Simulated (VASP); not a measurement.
Output of a VASP run:

### OUTCAR
```
 ion  position               nearest neighbor table
   1  0.000  0.000  0.000-   2 2.63   3 2.63   3 2.63   2 2.63   3 2.63   2 2.63
   2  0.333  0.667  0.238-   1 2.63   1 2.63   1 2.63
   3  0.667  0.333  0.762-   1 2.63   1 2.63   1 2.63
  LATTYP: Found a hexagonal cell.
 ALAT       =     3.6520215026
 C/A-ratio  =     1.8193765822
 Subroutine PRICEL returns:
 Original cell was already a primitive cell.
 Subroutine GETGRP returns: Found 12 space group operations
The static configuration has the point symmetry D_3d.
The dynamic configuration has the point symmetry D_3d.
 Subroutine INISYM returns: Found 12 space group operations
 Subroutine IBZKPT returns following result:
 Found     24 irreducible k-points:

 Following reciprocal coordinates:
            Coordinates               Weight
  0.000000  0.000000  0.000000      1.000000
  0.166667  0.000000  0.000000      6.000000
  0.333333  0.000000  0.000000      6.000000
  0.500000  0.000000  0.000000      3.000000
  0.166667  0.166667  0.000000      6.000000
  0.333333  0.166667  0.000000     12.000000
  0.333333  0.333333  0.000000      2.000000
  0.000000  0.000000  0.250000      2.000000
  0.166667  0.000000  0.250000      6.000000
  0.000000  0.166667  0.250000      6.000000
  0.333333  0.000000  0.250000      6.000000
  0.000000  0.333333  0.250000      6.000000
  0.500000  0.000000  0.250000      6.000000
  0.166667  0.166667  0.250000     12.000000
  0.333333  0.166667  0.250000     12.000000
 -0.166667  0.500000  0.250000     12.000000
  0.333333  0.333333  0.250000      4.000000
  0.000000  0.000000  0.500000      1.000000
  0.166667  0.000000  0.500000      6.000000
  0.333333  0.000000  0.500000      6.000000
  0.500000  0.000000  0.500000      3.000000
  0.166667  0.166667  0.500000      6.000000
  0.333333  0.166667  0.500000     12.000000
  0.333333  0.333333  0.500000      2.000000
   k-points           NKPTS =     24   k-points in BZ     NKDIM =     24   number of bands    NBANDS=     16
   number of dos      NEDOS =    301   number of ions     NIONS =      3
   total plane-waves  NPLWV =  37632
   dimension x,y,z NGX =    28 NGY =   28 NGZ =   48
   dimension x,y,z NGXF=    56 NGYF=   56 NGZF=   96
   ions per type =               1   2
   PREC   = accura    normal or accurate (medium, high low for compatibility)
   ISTART =      0    job   : 0-new  1-cont  2-samecut
   ICHARG =      2    charge: 1-file 2-atom 10-const
   ISPIN  =      1    spin polarized calculation?
   LNONCOLLINEAR =      F non collinear calculations
   LSORBIT =      F    spin-orbit coupling
   INIWAV =      1    electr: 0-lowe 1-rand  2-diag
   ENCUT  =  480.0 eV  35.28 Ry    5.94 a.u.   6.52  6.52 11.87*2*pi/ulx,y,z
   NELM   =    100;   NELMIN=  2; NELMDL= -5     # of ELM steps
   EDIFF  = 0.1E-06   stopping-criterion for ELM
   LREAL  =      F    real-space projection
   NLSPLINE    = F    spline interpolate recip. space projectors
   LMAXMIX     =    4 max onsite mixed and CHGCAR
   VOSKOWN=      0    Vosko Wilk Nusair interpolation
   EDIFFG = 0.1E-05   stopping-criterion for IOM
   NSW    =      0    number of steps for IOM
   NBLOCK =      1;   KBLOCK =      1    inner block; outer block
   IBRION =     -1    ionic relax: 0-MD 1-quasi-New 2-CG
   NFREE  =      0    steps in history (QN), initial steepest desc. (CG)
   ISIF   =      2    stress and relaxation
   ISYM   =      2    0-nonsym 1-usesym 2-fastsym
   TEIN   =    0.0    initial temperature
   TEBEG  =    0.0;   TEEND  =   0.0 temperature during run
   SMASS  =  -3.00    Nose mass-parameter (am)
   PSTRESS=    0.0 pullay stress
   NELECT =      24.0000    total number of electrons
   EFERMI =   0.00;   METHOD = LEGACY
   ISMEAR =     0;   SIGMA  =   0.05  broadening in eV -4-tet -1-fermi 0-gaus
   IALGO  =     38    algorithm
   LDIAG  =      T    sub-space diagonalisation (order eigenvalues)
   IMIX   =      4    mixing-type and parameters
     AMIX     =   0.40;   BMIX     =  1.00
...
```

File OSZICAR:
```
       N       E                     dE             d eps       ncg     rms          rms(c)
DAV:   1     0.172779702604E+03    0.17278E+03   -0.11368E+04   768   0.128E+03
DAV:   2    -0.111237395916E+02   -0.18390E+03   -0.18132E+03  1032   0.301E+02
DAV:   3    -0.205198072675E+02   -0.93961E+01   -0.93500E+01  1320   0.639E+01
DAV:   4    -0.207956882081E+02   -0.27588E+00   -0.27583E+00  1064   0.906E+00
DAV:   5    -0.207996085151E+02   -0.39203E-02   -0.39202E-02  1224   0.980E-01    0.157E+01
DAV:   6    -0.194950182015E+02    0.13046E+01   -0.59428E+00   896   0.136E+01    0.661E+00
DAV:   7    -0.194174991827E+02    0.77519E-01   -0.51312E-01   984   0.426E+00    0.275E+00
DAV:   8    -0.194194532507E+02   -0.19541E-02   -0.90980E-02  1032   0.187E+00    0.562E-01
DAV:   9    -0.194202243295E+02   -0.77108E-03   -0.11672E-02   944   0.849E-01    0.212E-01
DAV:  10    -0.194204745519E+02   -0.25022E-03   -0.10949E-03  1192   0.255E-01    0.864E-02
DAV:  11    -0.194204746533E+02   -0.10147E-06   -0.12473E-04  1000   0.619E-02    0.246E-02
DAV:  12    -0.194205031047E+02   -0.28451E-04   -0.62393E-05   896   0.571E-02    0.732E-03
DAV:  13    -0.194205042644E+02   -0.11597E-05   -0.90209E-06  1152   0.162E-02    0.461E-03
DAV:  14    -0.194205052000E+02   -0.93560E-06   -0.24806E-06   904   0.114E-02    0.217E-03
DAV:  15    -0.194205052668E+02   -0.66737E-07   -0.12291E-07   816   0.234E-03
   1 F= -.19420505E+02 E0= -.19419814E+02  d E =-.138261E-02
```

File OUTCAR:
```
------------------------ aborting loop because EDIFF is reached ----------------------------------------
  FORCE on cell =-STRESS in cart. coord.  units (eV):
  Direction    XX          YY          ZZ          XY          YZ          ZX
  --------------------------------------------------------------------------------------
  Total        3.9408884      3.9408889      2.5589964      0.0000000     -0.0000000      0.0000000
  in kB       82.2718987     82.2719104     53.4228514      0.0000000     -0.0000000      0.0000000
  external PRESSURE =      72.6555535 kB  Pullay stress =       0.0000000 kB
  volume of cell :       76.75
      direct lattice vectors                 reciprocal lattice vectors
     1.826010654 -3.162743452  0.000000000     0.273820965 -0.158090597  0.000000000
     1.826010654  3.162743452  0.000000000     0.273820965  0.158090597  0.000000000
     0.000000000  0.000000000  6.644402399     0.000000000  0.000000000  0.150502625
  FREE ENERGIE OF THE ION-ELECTRON SYSTEM (eV)
  ---------------------------------------------------
  free  energy   TOTEN  =       -19.4205052668 eV

  energy  without entropy=      -19.4191226551  energy(sigma->0) =      -19.41981396
```
(Selected blocks of OUTCAR.)

### POSCAR
```
ZrSe2
1
    1.8260106541    -3.1627434525     0.0000000000
    1.8260106541     3.1627434525     0.0000000000
    0.0000000000     0.0000000000     6.6444023995
Zr Se
1 2
Direct
  0.0000000000   0.0000000000   0.0000000000
  0.3333330000   0.6666670000   0.2378290880
  0.6666670000   0.3333330000   0.7621709120
```

Problem. Reconstruct the remaining input files.

Solution. One answer among several that fit: the input of the run itself, PBE GGA, plane waves, VASP's PBE PAW potentials (set 64).

**INCAR**
```
GGA = PE   ! PBE
LWAVE = .False.
NELM = 100
LREAL = .False.   ! projection in real space or not
ISMEAR = 0
LCHARG = .False.
ALGO = Normal   ! blocked Davidson
LMAXMIX = 4   ! l cut-off of mixed one-centre charges
EDIFF = 1E-7
LASPH = .True.
SIGMA = 0.05
ISIF = 2   ! forces and stress, cell fixed
PREC = Accurate
ENCUT = 480
SYSTEM = ZrSe2
```

**KPOINTS**
```
Automatic mesh
0
Gamma
6 6 4
0 0 0
```

POTCAR, in this order: Zr_sv Se (PBE.64 set). Program: vasp_std.

Without a dispersion term in the relaxation, distances and binding between the weakly bound layers, chains or molecules are unreliable, and so is what depends on them.

The compound is ZrSe2 in the 1T layered structure. This cell was strained or had an atom moved on purpose.
